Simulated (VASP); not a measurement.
Calculation: PBE GGA, VASP's PBE PAW potentials (set 64) (plane waves; VASP).

The input files of a VASP run:

INCAR:
```
ISMEAR  =  1
LASPH  =  .TRUE.
SYSTEM  =  Ho
ISIF  =  2
NSW  =  40   ! most ionic steps
NELM  =  100   ! most electronic steps
LWAVE  =  .FALSE.
ENCUT  =  400
EDIFF  =  1E-6   ! SCF stop (eV)
EDIFFG  =  -0.01
GGA  =  PE
LCHARG  =  .FALSE.
LMAXMIX  =  6   ! l cut-off of mixed one-centre charges
SIGMA  =  0.1   ! width (eV)
LREAL  =  .FALSE.
IBRION  =  2
ALGO  =  Normal
PREC  =  Accurate
```

**POSCAR**
```
Ho
1
    1.8258000000    -3.1623780000     0.0000000000
    1.8258000000     3.1623780000     0.0000000000
    0.0000000000     0.0000000000     5.7324000000
Ho
2
Direct
  0.3582898636   0.7074347502   0.2500000000
  0.6666670000   0.3333330000   0.7500000000
```

File KPOINTS:
```
Automatic mesh
0
Gamma
9 9 5
0 0 0
```

POTCAR, in this order: Ho_3 (PBE.64 set). Program: vasp_std.

The resulting files:

OSZICAR:
```
       N       E                     dE             d eps       ncg     rms          rms(c)
DAV:   1     0.553033459928E+02    0.55303E+02   -0.76049E+03  3839   0.107E+03
DAV:   2    -0.538406609475E+01   -0.60687E+02   -0.59279E+02  4729   0.444E+02
DAV:   3    -0.882470879094E+01   -0.34406E+01   -0.32424E+01  5455   0.732E+01
DAV:   4    -0.898366534843E+01   -0.15896E+00   -0.14603E+00  5606   0.105E+01
DAV:   5    -0.898856281121E+01   -0.48975E-02   -0.48447E-02  5419   0.179E+00    0.231E+01
DAV:   6    -0.898330465891E+01    0.52582E-02   -0.29768E-02  5362   0.217E+00    0.138E+01
DAV:   7    -0.898937346810E+01   -0.60688E-02   -0.53887E-02  5162   0.300E+00    0.291E-01
DAV:   8    -0.898905312382E+01    0.32034E-03   -0.32914E-03  4848   0.598E-01    0.568E-02
DAV:   9    -0.898907464714E+01   -0.21523E-04   -0.22638E-04  5412   0.171E-01    0.340E-02
DAV:  10    -0.898906771815E+01    0.69290E-05   -0.33433E-05  5354   0.601E-02    0.460E-02
DAV:  11    -0.898906844045E+01   -0.72230E-06   -0.29044E-06  3927   0.180E-02
   1 F= -.89890684E+01 E0= -.89887958E+01  d E =-.898907E+01
       N       E                     dE             d eps       ncg     rms          rms(c)
DAV:   1    -0.898928902031E+01   -0.22130E-03   -0.31233E-01  4814   0.120E+01    0.145E-01
DAV:   2    -0.899213030173E+01   -0.28413E-02   -0.29224E-02  4739   0.157E+00    0.522E-02
DAV:   3    -0.899217273164E+01   -0.42430E-04   -0.64442E-04  5278   0.280E-01    0.460E-02
DAV:   4    -0.899216439660E+01    0.83350E-05   -0.25505E-05  5528   0.107E-01    0.258E-02
DAV:   5    -0.899216360642E+01    0.79018E-06   -0.13351E-05  5257   0.811E-02    0.257E-03
DAV:   6    -0.899216338329E+01    0.22313E-06   -0.71211E-07  2479   0.193E-02
   2 F= -.89921634E+01 E0= -.89919780E+01  d E =-.309494E-02
       N       E                     dE             d eps       ncg     rms          rms(c)
DAV:   1    -0.897283967519E+01    0.19324E-01   -0.28120E+00  4744   0.360E+01    0.436E-01
DAV:   2    -0.899841917734E+01   -0.25580E-01   -0.26315E-01  4732   0.470E+00    0.152E-01
DAV:   3    -0.899879300174E+01   -0.37382E-03   -0.57285E-03  5263   0.840E-01    0.133E-01
DAV:   4    -0.899871806083E+01    0.74941E-04   -0.23034E-04  5534   0.318E-01    0.755E-02
DAV:   5    -0.899870992207E+01    0.81388E-05   -0.11421E-04  5332   0.235E-01    0.732E-03
DAV:   6    -0.899870906894E+01    0.85313E-06   -0.84614E-06  5045   0.474E-02
   3 F= -.89987091E+01 E0= -.89987512E+01  d E =-.964063E-02
       N       E                     dE             d eps       ncg     rms          rms(c)
DAV:   1    -0.889678097804E+01    0.10193E+00   -0.11263E+01  4755   0.718E+01    0.856E-01
DAV:   2    -0.899856183950E+01   -0.10178E+00   -0.10475E+00  4831   0.932E+00    0.303E-01
DAV:   3    -0.899982466100E+01   -0.12628E-02   -0.20666E-02  5282   0.163E+00    0.266E-01
DAV:   4    -0.899952307557E+01    0.30159E-03   -0.85370E-04  5470   0.597E-01    0.154E-01
DAV:   5    -0.899947374764E+01    0.49328E-04   -0.44378E-04  5362   0.461E-01    0.218E-02
DAV:   6    -0.899947491876E+01   -0.11711E-05   -0.27107E-05  5150   0.670E-02    0.138E-02
DAV:   7    -0.899947460830E+01    0.31046E-06   -0.55938E-07  2801   0.128E-02
   4 F= -.89994746E+01 E0= -.89995183E+01  d E =-.104062E-01
       N       E                     dE             d eps       ncg     rms          rms(c)
DAV:   1    -0.898041227234E+01    0.19063E-01   -0.22663E+00  4749   0.323E+01    0.390E-01
DAV:   2    -0.900096029958E+01   -0.20548E-01   -0.21104E-01  4786   0.422E+00    0.136E-01
DAV:   3    -0.900119889915E+01   -0.23860E-03   -0.39999E-03  5304   0.731E-01    0.118E-01
DAV:   4    -0.900113961903E+01    0.59280E-04   -0.17231E-04  5552   0.281E-01    0.659E-02
DAV:   5    -0.900113418777E+01    0.54313E-05   -0.87648E-05  5307   0.204E-01    0.608E-03
DAV:   6    -0.900113362074E+01    0.56703E-06   -0.62815E-06  4892   0.416E-02
   5 F= -.90011336E+01 E0= -.90012869E+01  d E =-.120652E-01
```

File OUTCAR:
```
------------------------ aborting loop because EDIFF is reached ----------------------------------------
  FORCE on cell =-STRESS in cart. coord.  units (eV):
  Direction    XX          YY          ZZ          XY          YZ          ZX
  --------------------------------------------------------------------------------------
  Total       -0.7916898     -0.7810767     -1.0455956      0.0005864      0.0000000      0.0000000
  in kB      -19.1616179    -18.9047446    -25.3070127      0.0141925      0.0000000      0.0000000
  external PRESSURE =     -21.1244584 kB  Pullay stress =       0.0000000 kB
  volume of cell :       66.20
      direct lattice vectors                 reciprocal lattice vectors
     1.825800000 -3.162378000  0.000000000     0.273852558 -0.158108866  0.000000000
     1.825800000  3.162378000  0.000000000     0.273852558  0.158108866  0.000000000
     0.000000000  0.000000000  5.732400000     0.000000000  0.000000000  0.174447003
 POSITION                                       TOTAL-FORCE (eV/Angst)
 -----------------------------------------------------------------------------------
      1.88627      1.07706      1.43310        -0.001857      0.005613     -0.000000
      1.88533     -1.02706      4.29930         0.001857     -0.005613      0.000000
 -----------------------------------------------------------------------------------
    total drift:                               -0.000003      0.000004     -0.000000
  FREE ENERGIE OF THE ION-ELECTRON SYSTEM (eV)
  ---------------------------------------------------
  free  energy   TOTEN  =        -9.0011336207 eV

  energy  without entropy=       -9.0015933235  energy(sigma->0) =       -9.00128685

 reached required accuracy - stopping structural energy minimisation
```
(Selected blocks of OUTCAR.)

CONTCAR:
```
Ho
   1.00000000000000
     1.8258000000000001   -3.1623779999999999    0.0000000000000000
     1.8258000000000001    3.1623779999999999    0.0000000000000000
     0.0000000000000000    0.0000000000000000    5.7324000000000002
  Ho
     2
Direct
     0.3462672982046330    0.6868535399148887    0.2500000000000000
     0.6786895653953634    0.3539142102851154    0.7500000000000000
```

OUTCAR:
```
 val. band max:        2.6894449508   @ k =   0.4444   0.4444   0.4000

 cond. band min:       2.7287631848   @ k =   0.3333  -0.1111  -0.4000


 Fermi energy:         2.7041501243

 k-point     1 :       0.0000    0.0000    0.0000
  band No.  band energies     occupation
      1     -21.6780      2.00000
      2     -21.2405      2.00000
      3     -21.2396      2.00000
      4     -21.1557      2.00000
      5     -21.1552      2.00000
      6     -21.1234      2.00000
      7      -2.4678      2.00000
      8       0.5993      2.00000
      9       3.6261     -0.00000
     10       4.5477     -0.00000
     11       4.5514     -0.00000
     12       4.8731      0.00000
     13       5.1994      0.00000

 k-point     2 :       0.1111   -0.0000    0.0000
  band No.  band energies     occupation
      1     -21.6580      2.00000
      2     -21.2798      2.00000
      3     -21.2540      2.00000
      4     -21.1979      2.00000
      5     -21.1608      2.00000
      6     -21.1331      2.00000
      7      -2.1954      2.00000
      8       0.8663      2.00000
      9       3.3635     -0.00000
     10       3.9845     -0.00000
     11       4.8078      0.00000
     12       4.8764      0.00000
     13       5.2880      0.00000

 k-point     3 :      -0.0000    0.1111    0.0000
  band No.  band energies     occupation
      1     -21.6579      2.00000
      2     -21.2800      2.00000
      3     -21.2538      2.00000
      4     -21.1979      2.00000
      5     -21.1608      2.00000
      6     -21.1331      2.00000
      7      -2.1954      2.00000
      8       0.8664      2.00000
      9       3.3639     -0.00000
     10       3.9840     -0.00000
     11       4.8085      0.00000
     12       4.8772      0.00000
     13       5.3378      0.00000

 k-point     4 :      -0.1111    0.1111    0.0000
  band No.  band energies     occupation
      1     -21.6579      2.00000
      2     -21.2805      2.00000
      3     -21.2533      2.00000
...
```

The 4f electrons are frozen in the core of the lanthanide potential, so 4f levels, which can set the real gap, and their magnetism are missing.

The compound is Ho in the hcp structure. In the starting cell atoms are displaced from their ideal sites. This run relaxes the ions in a fixed cell. Symmetry was kept, so distortions that lower it aren't found.
